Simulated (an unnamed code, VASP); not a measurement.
## Si31HO64 (V_Si-H) in two plane-wave programs

Aim: how closely do two programs agree when they are given the same cell, functional and k mesh? Of the first pair: The structure shown is the start of the unnamed-code relaxation below; VASP solves that cell, so the two are compared at the walk's first step.

Main program and level: unnamed code; plane waves, with VASP 6.6.1 beside it; r2SCAN.

### 1. The starting structure

The cell holds 96 atoms: 31 Si, 64 O and 1 H. Cell: a = 9.926 Å, b = 9.926 Å, c = 11.836 Å, α = 53.4°, β = 53.4°, γ = 73.2°. It derives from SiO2 (SiO2 (P4_2/mnm)). Nearest the centre at fractional (0.500, 0.500, 0.500): H96 at 0.75 Å, O84 at 1.72 Å, O86 at 1.76 Å, O82 at 1.78 Å, O45 at 1.79 Å, O47 at 1.79 Å, O88 at 1.84 Å, Si26 at 2.63 Å. The cell carries charge −3.

### 2. The unnamed code: relaxation, r2SCAN

The unnamed code runs on its PAW soft_1 files.

The two programs are compared at the cell with which this relaxation starts, whose forces are those of its first step.

The input, input.yaml:

```yaml
crystal:
  lattice:
    - [0.0, 4.18479536, 2.66840475]
    - [4.18479536, 0.0, 2.66840475]
    - [4.18479536, 4.18479536, 0.0]
  atoms:
    - { symbol: Si, position: [0.0, 0.0, 0.0] }
    - { symbol: Si, position: [0.5, 0.5, 0.5] }
    - { symbol: Si, position: [0.25, 0.25, 0.25] }
    - { symbol: Si, position: [0.75, 0.75, 0.75] }
    - { symbol: O, position: [0.0, 0.0, 0.30610335] }
    - { symbol: O, position: [0.5, 0.5, 0.80610335] }
    - { symbol: O, position: [0.0, 0.0, 0.69389665] }
    - { symbol: O, position: [0.5, 0.5, 0.19389665] }
    - { symbol: O, position: [0.05610335, 0.44389665, 0.75] }
    - { symbol: O, position: [0.55610335, 0.94389665, 0.25] }
    - { symbol: O, position: [0.44389665, 0.05610335, 0.75] }
    - { symbol: O, position: [0.94389665, 0.55610335, 0.25] }
  supercell: [2, 2, 2]
  defects:
    - { vacancy: 84 }
    - { interstitial: { symbol: H, position: [0.51215, 0.596256, 0.445797] } }
total_charge: -3
basis:
  ecutwfc: 500
  xc_grid: 2
hamiltonian:
  xc: r2scan
  pseudopotentials: { kind: paw, paw: { folder: soft_1 } }
kpoints:
  mp_grid: { grid: [1, 1, 1], shift: [0.25, 0.25, 0.25] }
scf:
  occupations: { method: fixed }
  max_iter: 100
output:
  forces: true
  charged_corrections:
    epsilon: [3.41, 3.41, 3.58]
    static_epsilon: [11.6, 11.6, 9.01]
    defect_position: [0.5, 0.5, 0.5]
relax:
  f_tol: 0.02
  max_steps: 80
  random_displacement: { amplitude: 0.05, seed: 4406 }
checkpoint:
  write: "../qm3.relax.run"
  compress: false
  write_wavefunctions: true
  write_every: 100000
```

The run is started by

```sh
$ dft run input.yaml --threads 8 --pin off --max-ram 15073MiB --backend cpu --events-out ev --progress --plain --runs-dir out
```

Numbers of over 12 decimals in the logs are rounded to 6 here.

Log:

```text
Engine: dft, aarch64-unknown-linux-gnu
Pseudopotentials: kind: paw
Pseudopotential: Si, paw, valence charge 4, recommended cutoff 500 eV (meta_gga), soft_1/Si.paw
Pseudopotential: O, paw, valence charge 6, recommended cutoff 500 eV (meta_gga), soft_1/O.paw
Pseudopotential: H, paw, valence charge 1, recommended cutoff 500 eV (meta_gga), soft_1/H.paw
Functional definition: r2SCAN
  parameter k0 = 0.174
  parameter k1 = 0.065
  parameter a1 = 4.9479
  exchange = r2scan_x(k0 = k0, k1 = k1, a1 = a1)
  correlation = r2scan_c
Crystal: 96 atoms, lattice volume = 747.688 Å³
Basis set: ecut = 500 eV, 18959 PW (Γ), exchange–correlation on 150×150×180 points (8 copies of the dense FFT grid, shifted against one another)
Bands: 352, of which v1, the nominal top of the filled ones, is band 256 counted from 1 (255 counted from 0)
Symmetry: 1 space group operations
k-points: 1
Non-local potential: Si, projectors of the file, l = 0: 2, l = 1: 2, l = 2: 1
Non-local potential: O, projectors of the file, l = 0: 2, l = 1: 2, l = 2: 1
Non-local potential: H, projectors of the file, l = 0: 2, l = 1: 1
PAW form: soft (Blöchl's): semilocal exchange-correlation on the pseudo side does not see the compensation charge
PAW frozen core: Si, regenerated for the run's functional (the file was generated under x = pbe(κ = 0.804, μ = 0.219515), c = pbe(β = 0.066725))
PAW frozen core: O, regenerated for the run's functional (the file was generated under x = pbe(κ = 0.804, μ = 0.219515), c = pbe(β = 0.066725))
PAW one-centre angular grid: Si, 302 points (default); XC on 160 Gauss nodes
PAW one-centre angular grid: O, 302 points (default); XC on 160 Gauss nodes
PAW one-centre angular grid: H, 302 points (default); XC on 160 Gauss nodes
Initial density: superposition of atomic densities (chi_scale 0.1, normalization cell, long waves kept (reshape's long-wave potential 0.23 eV rms))
Initial wavefunctions: pseudopotential atomic-orbital guess
Functional: x = r2scan, c = r2scan; τ floored in thin density (d = 2e-4 eV/Å³)
SCF iter   1: F=—  HF=-56290.606668 eV  |F-HF|=—  |Δ(HF+E_count)|=         —  Δρ=1.38e-1  dr2=1.23e2  dr2_τ=1.73e1  ethr=3.10e-3  ⟨swp⟩=5.0  Hψ=1141  notcnv=0  defer=93
preconditioner: auto → Resta (q_TF=auto, 2.561 Å⁻¹)  ε∞=3.2  [insulator: Δε(μ)=6.617 eV  Ē_g=20.885 eV  n_scr=200 (ndim 8)  ℏωp=30.7 eV  f_vac=0.000  ε∞_Penn≈3.2]
SCF iter   2: F=—  HF=-56273.438550 eV  |F-HF|=—  |Δ(HF+E_count)|=    1.72e1  Δρ=5.16e-2  dr2=1.14e1  dr2_τ=2.11e0  ethr=3.10e-3  ⟨swp⟩=5.0  Hψ=636  notcnv=0  defer=93
SCF iter   3: F=—  HF=-56276.976651 eV  |F-HF|=—  |Δ(HF+E_count)|=    3.54e0  Δρ=2.38e-2  dr2=1.83e0  dr2_τ=1.71e-1  ethr=2.22e-3  ⟨swp⟩=3.0  Hψ=605  notcnv=0  defer=93
SCF iter   4: F=—  HF=-56277.446338 eV  |F-HF|=—  |Δ(HF+E_count)|=   4.70e-1  Δρ=3.17e-3  dr2=4.99e-2  dr2_τ=8.40e-3  ethr=3.57e-4  ⟨swp⟩=3.0  Hψ=462  notcnv=0  defer=94
SCF iter   5: F=—  HF=-56277.439165 eV  |F-HF|=—  |Δ(HF+E_count)|=   7.17e-3  Δρ=8.36e-4  dr2=3.30e-3  dr2_τ=5.56e-4  ethr=9.75e-6  ⟨swp⟩=4.0  Hψ=566  notcnv=0  defer=94
SCF iter   6: F=—  HF=-56277.440378 eV  |F-HF|=—  |Δ(HF+E_count)|=   1.21e-3  Δρ=2.36e-4  dr2=2.84e-4  dr2_τ=3.49e-5  ethr=6.45e-7  ⟨swp⟩=3.0  Hψ=461  notcnv=0  defer=94
SCF iter   7: F=—  HF=-56277.440484 eV  |F-HF|=—  |Δ(HF+E_count)|=   1.06e-4  Δρ=7.89e-5  dr2=3.01e-5  dr2_τ=4.31e-6  ethr=5.55e-8  ⟨swp⟩=2.0  Hψ=516  notcnv=0  defer=94
SCF iter   8: F=-56277.440479 eV  HF=-56277.440479 eV  |F-HF|=1.19e-7  |Δ(HF+E_count)|=   4.18e-6  Δρ=1.66e-5  dr2=1.30e-6  dr2_τ=1.56e-7  ethr=1.95e-9  ⟨swp⟩=5.0  Hψ=1142  notcnv=0
SCF 1 converged in 8 iterations: F = -56277.440479 eV  dr2 = 1.30e-6
  greatest PAW one-centre occupation: 0.876 electrons in one spin orbital (limit 2), on the O atom at site 78 (counted from 0), in its partial waves of l = 0
relax step   1: F+E_penalty+E_count = -56277.44047936 eV  Δ(F+E_penalty+E_count) = +0.000e0 eV  max|allowed force component| = 6.121e0 eV/Å  Δτ_max = 0.0000 Å  (8 SCF iters, dr2 threshold 1.00e-5 eV, accepted)
Initial density: handed on by an earlier stage of this run
Initial wavefunctions: those handed on with the density
iter 1 solved again at ethr=1.17e-4 eV; its pass at ethr=3.10e-3 eV (dr2=6.01e-1 eV) is discarded
SCF iter   1: F=—  HF=-56281.948103 eV  |F-HF|=—  |Δ(HF+E_count)|=         —  Δρ=9.55e-3  dr2=6.27e-1  dr2_τ=3.28e0  ethr=1.17e-4  ⟨swp⟩=2.0  Hψ=1123  notcnv=0  defer=94
preconditioner: auto → Resta (q_TF=auto, 2.561 Å⁻¹)  ε∞=3.3  [insulator: Δε(μ)=5.168 eV  Ē_g=20.124 eV  n_scr=200 (ndim 8)  ℏωp=30.7 eV  f_vac=0.000  ε∞_Penn≈3.3]
SCF iter   2: F=—  HF=-56282.097473 eV  |F-HF|=—  |Δ(HF+E_count)|=   1.49e-1  Δρ=4.65e-3  dr2=1.49e-1  dr2_τ=5.54e-3  ethr=1.17e-4  ⟨swp⟩=3.0  Hψ=461  notcnv=0  defer=94
[...]
--- Relaxed structure (9 steps of the walk, 8 accepted, 0 SCFs on fresh bases) ---
  F+E_penalty+E_count = -56284.70128892 eV   max|allowed force component| = 1.251e-2 eV/Å
  atoms:
    - { symbol: Si, position: [0.00273925, 0.00149884, -0.00201937] }
    - { symbol: Si, position: [0.249411, 0.250764, 0.250017] }
    - { symbol: Si, position: [0.126604, 0.126642, 0.123184] }
    - { symbol: Si, position: [0.379285, 0.378521, 0.373556] }
    - { symbol: O, position: [0.000510625, 0.000252443, 0.153495] }
    - { symbol: O, position: [0.251272, 0.250785, 0.401986] }
    - { symbol: O, position: [0.000605021, 1.4004232658516825e-5, 0.346394] }
    - { symbol: O, position: [0.251217, 0.250735, 0.096228] }
    - { symbol: O, position: [0.028371, 0.221627, 0.375113] }
    - { symbol: O, position: [0.278649, 0.471450, 0.125047] }
    - { symbol: O, position: [0.221709, 0.028315, 0.375087] }
    - { symbol: O, position: [0.471917, 0.275664, 0.126308] }
    - { symbol: Si, position: [-0.00193439, 0.000578026, 0.500783] }
    - { symbol: Si, position: [0.264528, 0.264067, 0.735821] }
    - { symbol: Si, position: [0.126628, 0.126664, 0.623758] }
    - { symbol: Si, position: [0.379287, 0.378502, 0.868870] }
    - { symbol: O, position: [0.000634752, 4.9921761694474555e-5, 0.653160] }
    - { symbol: O, position: [0.250487, 0.250679, 0.904430] }
    - { symbol: O, position: [0.000515952, 0.000263495, 0.845939] }
    - { symbol: O, position: [0.250475, 0.250661, 0.594640] }
    - { symbol: O, position: [0.028459, 0.221671, 0.875046] }
    - { symbol: O, position: [0.264355, 0.471907, 0.631913] }
    - { symbol: O, position: [0.221996, 0.027365, 0.875426] }
    - { symbol: O, position: [0.468765, 0.261053, 0.635128] }
    - { symbol: Si, position: [0.000751895, 0.499833, -0.000120338] }
    - { symbol: Si, position: [0.250975, 0.749557, 0.250900] }
    - { symbol: Si, position: [0.126208, 0.624480, 0.124748] }
    - { symbol: Si, position: [0.373769, 0.876173, 0.375134] }
    - { symbol: O, position: [0.00653188, 0.498524, 0.149493] }
    - { symbol: O, position: [0.249365, 0.751972, 0.402414] }
    - { symbol: O, position: [0.0065393, 0.498503, 0.345631] }
    - { symbol: O, position: [0.251463, 0.749194, 0.096870] }
    - { symbol: O, position: [0.028547, 0.722622, 0.374401] }
    - { symbol: O, position: [0.278148, 0.971957, 0.125153] }
    - { symbol: O, position: [0.221049, 0.529368, 0.375106] }
    - { symbol: O, position: [0.471549, 0.779225, 0.124570] }
    - { symbol: Si, position: [0.000747953, 0.499823, 0.499747] }
    - { symbol: Si, position: [0.250982, 0.749557, 0.748755] }
    - { symbol: Si, position: [0.130205, 0.616591, 0.626699] }
    - { symbol: Si, position: [0.374687, 0.876618, 0.874453] }
[...]
- { symbol: Si, position: [0.500568, -0.000735405, -0.000945447] }
    - { symbol: Si, position: [0.750011, 0.250157, 0.252231] }
    - { symbol: Si, position: [0.626603, 0.122970, 0.125309] }
    - { symbol: Si, position: [0.868005, 0.383675, 0.374273] }
[...]
- { symbol: Si, position: [0.500568, -0.000728238, 0.501317] }
    - { symbol: Si, position: [0.750002, 0.250161, 0.747798] }
    - { symbol: Si, position: [0.616132, 0.133364, 0.625339] }
    - { symbol: Si, position: [0.876818, 0.373187, 0.875103] }
[...]
- { symbol: Si, position: [0.501487, 0.499386, -0.000329752] }
    - { symbol: Si, position: [0.750543, 0.738311, 0.255671] }
    - { symbol: Si, position: [0.622644, 0.620790, 0.129925] }
    - { symbol: Si, position: [0.874573, 0.874089, 0.375605] }
[...]
- { symbol: Si, position: [0.750781, 0.750368, 0.749527] }
    - { symbol: Si, position: [0.622623, 0.620777, 0.626837] }
    - { symbol: Si, position: [0.874591, 0.874112, 0.875912] }
    - { symbol: O, position: [0.500947, 0.500628, 0.660783] }
    - { symbol: O, position: [0.749992, 0.748930, 0.904077] }
    - { symbol: O, position: [0.500910, 0.499188, 0.852518] }
    - { symbol: O, position: [0.749955, 0.748891, 0.597233] }
    - { symbol: O, position: [0.529328, 0.722136, 0.874387] }
    - { symbol: O, position: [0.778166, 0.971856, 0.625088] }
    - { symbol: O, position: [0.723617, 0.527793, 0.874409] }
    - { symbol: O, position: [0.972458, 0.778202, 0.624776] }
    - { symbol: H, position: [0.479085, 0.610910, 0.454834] }
```

Wall time 99 s (8 threads of Arm Neoverse V2, shared host); peak memory 2.5 GiB.

The column dr2 measures how far the density is from self-consistency, as an energy; F and HF (Harris–Foulkes) agree once it is small.

### 3. VASP: single point, r2SCAN, start cell, pair 1

The same cell, functional and mesh now go to VASP, with its own data sets.

Lines of VASP's logs that name or quote its potential files are left out.

The input, INCAR:

```
SYSTEM = Si31HO64
PREC = Accurate
ENCUT = 580
EDIFF = 1E-06
NELM = 120
ISMEAR = 0
SIGMA = 0.01
LREAL = Auto
ALGO = Normal
METAGGA = R2SCAN
LASPH = .TRUE.
NELECT = 512
NBANDS = 328
LORBIT = 11
LWAVE = .FALSE.
LCHARG = .FALSE.
ISIF = 2
ISYM = 0
GGA_COMPAT = .FALSE.
EFERMI = MIDGAP
LMIXTAU = .TRUE.
NCORE = 2
```

The input, POSCAR:

```
Si31HO64
1.0
    0.0000000000      8.3695907132      5.3368094992
    8.3695907132      0.0000000000      5.3368094992
    8.3695907132      8.3695907132      0.0000000000
Si O H
31 64 1
Direct
    0.9956176601      0.0026457218      0.0030779750
    0.2478832084      0.2510746428      0.2466381060
[... 1 atom line left out ...]
    0.3699395379      0.3735951527      0.3757819930
[... 1 atom line left out ...]
    0.2529886495      0.2532347786      0.7500435521
[... 1 atom line left out ...]
    0.3800683917      0.3790387117      0.8695990483
[... 1 atom line left out ...]
    0.2555162789      0.7478466856      0.2492345679
[... 1 atom line left out ...]
    0.3764260500      0.8702583222      0.3791275030
[... 2 atom lines left out ...]
    0.1214432459      0.6244996251      0.6305161050
[... 4 atom lines left out ...]
    0.8792217781      0.3710849831      0.3737181039
[... 2 atom lines left out ...]
    0.6299607672      0.1229420675      0.6215951761
[... 2 atom lines left out ...]
    0.7438428704      0.7493593886      0.2543166916
    0.6191680997      0.6242770712      0.1266699243
[... 2 atom lines left out ...]
    0.6262249594      0.6263620031      0.6277659895
[... 10 atom lines left out ...]
    0.2508101797      0.2468169139      0.9078037039
[... 1 atom line left out ...]
    0.2475787602      0.2513153826      0.6012568930
[... 1 atom line left out ...]
    0.2741078116      0.4739574885      0.6230996215
    0.2191037374      0.0333514046      0.8735817132
    0.4682639917      0.2738857891      0.6312182070
    0.0005019481      0.4937991883      0.1558000797
    0.2499063954      0.7562247024      0.4004575455
    0.0015153511      0.4973306355      0.3511579278
[... 3 atom lines left out ...]
    0.2165842195      0.5244242427      0.3786865854
    0.4715212850      0.7759888614      0.1222555399
    0.0006010594      0.5012377266      0.6562621240
[... 1 atom line left out ...]
    0.0027167680      0.5017915905      0.8483682186
    0.2506980753      0.7563032053      0.5932893121
[... 2 atom lines left out ...]
    0.2217622198      0.5236921572      0.8803207035
    0.4771248020      0.7820691042      0.6209729802
    0.5044292494      0.9964214930      0.1539171607
    0.7552483136      0.2490880789      0.4030128645
    0.5051920912      0.0031696932      0.3443821883
[... 1 atom line left out ...]
    0.5225445301      0.2235497422      0.3755003394
    0.7766262684      0.4668871081      0.1257967124
[... 4 atom lines left out ...]
    0.4993750889      0.0025843684      0.8421621959
    0.7472822745      0.2548023981      0.5975861170
    0.5341556567      0.2238747734      0.8715943259
    0.7719483589      0.4697787443      0.6293861151
[... 2 atom lines left out ...]
    0.4999291098      0.5008437304      0.1484802552
    0.7522221837      0.7443772361      0.4050795688
    0.5032953180      0.5042111334      0.3456809634
    0.7504057905      0.7437951925      0.0995600254
    0.5313828735      0.7171467959      0.3748025374
[... 1 atom line left out ...]
    0.7213804557      0.5312589726      0.3700934661
    0.9679751174      0.7731145733      0.1282418082
    0.5033713198      0.5040972812      0.6518418001
[... 1 atom line left out ...]
    0.5029168782      0.4947432408      0.8479475054
[... 5 atom lines left out ...]
    0.5117055727      0.5949738021      0.4425296192
```

The input, KPOINTS:

```
Points of the shifted mesh
1
Reciprocal
 0.2500000000  0.2500000000  0.2500000000 1
```

Potentials, in the order of the species: Si, O and H (PBE family, release 64).

The run is started by

```sh
$ mpirun -np 8 vasp_std
```

Log:

```text
[banner, memory and clock lines left out]
running    8 mpi-ranks, on    1 nodes
[...]
|                                                                             |
|               ----> ADVICE to this user running VASP <----                  |
|                                                                             |
|     You enforced a specific xc type in the INCAR file but a different       |
|     [... a line on the potential file left out ...]
|     I HOPE YOU KNOW WHAT YOU ARE DOING!                                     |
|                                                                             |

 LDA part: xc-table for (None), standard interpolation
 POSCAR, INCAR and KPOINTS ok, starting setup
[...]
entering main loop
       N       E                     dE             d eps       ncg     rms          rms(c)
DAV:   1     0.283784288817E+04    0.28378E+04   -0.31539E+05   656   0.172E+03
DAV:   2    -0.922984276992E+03   -0.37608E+04   -0.36664E+04   760   0.370E+02
DAV:   3    -0.112485682702E+04   -0.20187E+03   -0.20043E+03   792   0.856E+01
DAV:   4    -0.112746720428E+04   -0.26104E+01   -0.25992E+01   776   0.106E+01
DAV:   5    -0.112750721437E+04   -0.40010E-01   -0.39942E-01   768   0.118E+00BRMIX: very serious problems
 the old and the new charge density differ
 old charge density:   509.00000 new  512.00000
    0.722E+01
DAV:   6    -0.965069847220E+03    0.16244E+03   -0.20115E+02   752   0.243E+01    0.382E+01
DAV:   7    -0.890218040545E+03    0.74852E+02   -0.29955E+01   760   0.137E+01    0.141E+01
DAV:   8    -0.937730030049E+03   -0.47512E+02   -0.23283E+01   728   0.984E+00    0.799E+00
DAV:   9    -0.887890913338E+03    0.49839E+02   -0.14959E+01   704   0.762E+00    0.247E+00
[...]
DAV:  21    -0.893342849408E+03   -0.42012E-05   -0.97689E-07   400   0.260E-03    0.172E-03
DAV:  22    -0.893342853252E+03   -0.38437E-05   -0.14508E-06   440   0.399E-03    0.706E-04
DAV:  23    -0.893342853102E+03    0.14999E-06   -0.97112E-08   376   0.762E-04
   1 F= -.89334285E+03 E0= -.89334285E+03  d E =0.000000E+00
```

Parts of OUTCAR (step 3):

```text
  Total       50.4942795     53.1230051     49.3425539      6.1287325      3.2934437     -4.4564248
  in kB      108.2013362    113.8342838    105.7333685     13.1329142      7.0573342     -9.5494208
  external PRESSURE =     109.2563295 kB  Pullay stress =       0.0000000 kB

 POSITION                                       TOTAL-FORCE (eV/Angst)
 -----------------------------------------------------------------------------------
      0.04790      8.35867      5.32754        -1.220246      0.951852      0.542212
      4.16565      4.13894      2.66284        -0.487359      1.325893      0.435164
      2.09902      2.13237      1.36350        -1.313968     -2.056390      0.869791
      6.27198      6.24138      3.96810         2.980827      3.664785      3.957044
     12.52911     12.51463     10.65685         0.152685      1.224900      1.206982
      8.39703      8.39497      2.70162        -0.485437      0.255411      6.100584
      6.31724      6.29682      1.31161        -0.104892      0.445366      1.693097
     10.45059     10.45921      4.05121        -3.271846     -2.131859      1.904616
     12.50660      8.37392      2.65436         1.860820     -0.104665     -0.273627
      8.34516      4.22456      5.35476         0.749150     -0.220559     -0.741099
      6.30558      2.06420      3.97262         0.568478      0.038536      0.038402
     10.45685      6.32367      6.65332        -1.277226      0.590062      0.841813
      8.36199      4.22422      2.69821         1.156329     -1.746358     -1.953473
     12.60358      8.36071      5.33589        -1.678379      1.141853      0.119968
[...]
-----------------------------------------------------------------------------------
    total drift:                               -0.000303     -0.001436     -0.009863

  FREE ENERGIE OF THE ION-ELECTRON SYSTEM (eV)
  ---------------------------------------------------
  free  energy   TOTEN  =      -893.3428531018 eV

  energy  without entropy=     -893.3428531018  energy(sigma->0) =     -893.34285310

[... 3 further parts left out ...]
[key lines of the parts left out:]
E-fermi :  11.9837
```

The run ends at a pressure of 10.93 GPa, with forces up to 6.6 eV/Å.

### 4. Differences

Known differences besides the potentials themselves: VASP keeps PBE cores, the unnamed code makes them for the functional; fixed occupations in the unnamed code, narrow Gaussian smearing in VASP; the cutoff is 500 eV in the unnamed code and 580 eV in VASP (PREC = Accurate, projectors in real space). Total energies have different zeros and are not compared.

Forces on 9 of the 96 atoms, those with the largest forces and the largest differences (eV/Å; atoms numbered as in POSCAR):

```
atom         unnamed x, y, z            VASP x, y, z
 Si4     2.962, 3.656, 3.947     2.981, 3.665, 3.957
 Si6    -0.506, 0.275, 6.121    -0.485, 0.255, 6.101
Si15    -4.037, 2.950, 1.646    -4.007, 2.913, 1.680
Si20   5.308, -3.742, -0.605   5.316, -3.732, -0.616
Si23    5.389, -3.902, 0.228    5.373, -3.890, 0.248
Si26   -3.067, 2.698, -3.261   -3.029, 2.666, -3.224
 O82  -3.544, -4.297, -1.025  -3.476, -4.236, -1.050
 O88    2.771, 1.994, -0.345    2.717, 1.927, -0.332
 H96   -0.264, 0.244, -1.653   -0.317, 0.287, -1.751
```

The forces differ by 21 meV/Å r.m.s., which is 1.4 % of the r.m.s. force of 1.528 eV/Å (both taken over all components). The cell carries a charge of -3 e against a uniform background, so its pressure also hangs on how the neutralising background is counted, and in a defect's cell a gap may be the spacing between its levels.

### 5. The unnamed code: relaxation, r2SCAN

This run makes the geometry at which the two programs are then compared.

The structure compared here is the end of the unnamed-code relaxation.

This is the run of step 2 again, met here at its other cell.

[end of part 1 of 2]

[Lines on the potential files, build, host, timing and source positions are cut from VASP's logs without a mark.]

[Logs are printed without paths, hosts, clocks, repeated set-up lines and the standing remarks that a program may print on its own settings, such as how far it seeks lower states.]

[Hosts, paths, dates, database ids (printed as entryN), source tags and the programs' standing remarks are cut or masked in the printed files.]

[VASP runs that did not converge can be left out without a line of their own.]
